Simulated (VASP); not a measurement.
OSZICAR of a VASP run on Mn:

### OSZICAR
```
       N       E                     dE             d eps       ncg     rms           ort
SDA:   1    -0.123582336497E+02   -0.12358E+02    0.00000E+00    13   0.399E+00   0.000E+00
CGA:   2    -0.125099765075E+02   -0.15174E+00   -0.15196E+00    13   0.226E+00  -0.988E-03
CGA:   3    -0.125374193832E+02   -0.27443E-01   -0.27421E-01    13   0.751E-01  -0.163E-02
CGA:   4    -0.125455590867E+02   -0.81397E-02   -0.81259E-02    13   0.162E-01  -0.354E-03
CGA:   5    -0.125479347174E+02   -0.23756E-02   -0.23786E-02    13   0.588E-02   0.721E-04
CGA:   6    -0.125489291247E+02   -0.99441E-03   -0.99546E-03    13   0.237E-02   0.440E-04
CGA:   7    -0.125493790367E+02   -0.44991E-03   -0.45001E-03    13   0.115E-02   0.371E-04
CGA:   8    -0.125496318915E+02   -0.25285E-03   -0.25176E-03    13   0.566E-03   0.453E-04
CGA:   9    -0.125497442910E+02   -0.11240E-03   -0.11250E-03    13   0.174E-03   0.496E-04
CGA:  10    -0.125497801060E+02   -0.35815E-04   -0.35882E-04    13   0.454E-04   0.234E-04
CGA:  11    -0.125497905394E+02   -0.10433E-04   -0.10410E-04    13   0.136E-04   0.271E-05
SDA:  12    -0.125497944926E+02   -0.39532E-05   -0.44932E-05    13   0.797E-05  -0.438E-05
CGA:  13    -0.125497961513E+02   -0.16587E-05   -0.16622E-05    13   0.280E-05  -0.114E-05
CGA:  14    -0.125497971821E+02   -0.10308E-05   -0.10319E-05    13   0.153E-05  -0.656E-06
SDA:  15    -0.125497982716E+02   -0.10895E-05   -0.10873E-05    13   0.141E-05  -0.808E-06
SDA:  16    -0.125497984107E+02   -0.13906E-06   -0.18583E-06    13   0.197E-06   0.398E-06
   1 F= -.12549798E+02 E0= -.12549798E+02  d E =-.157926E-50  mag=     5.0000
```

Question: Which electronic solver shows in the log?

Answer: It is all-band conjugate gradients (CGA; ALGO = All or Conjugate), with steepest-descent steps (SDA) at the start and now and then later. The INCAR had ALGO = All.

Question: How was spin treated?

Answer: Collinear spin (ISPIN = 2): the summary line carries one mag value, 5.00 μB in the cell.

Question: Can the final energy be trusted as converged?

Answer: Self-consistency was reached. It stopped with EDIFF = 1E-6, NELM = 200 (TPSS meta-GGA, plane waves, VASP's PBE PAW potentials (set 64)).

The cell is a free atom in a box. The total moment is imposed (NUPDOWN = 5), at the value of the free Mn atom's ground state (3d⁵4s², a sextet).
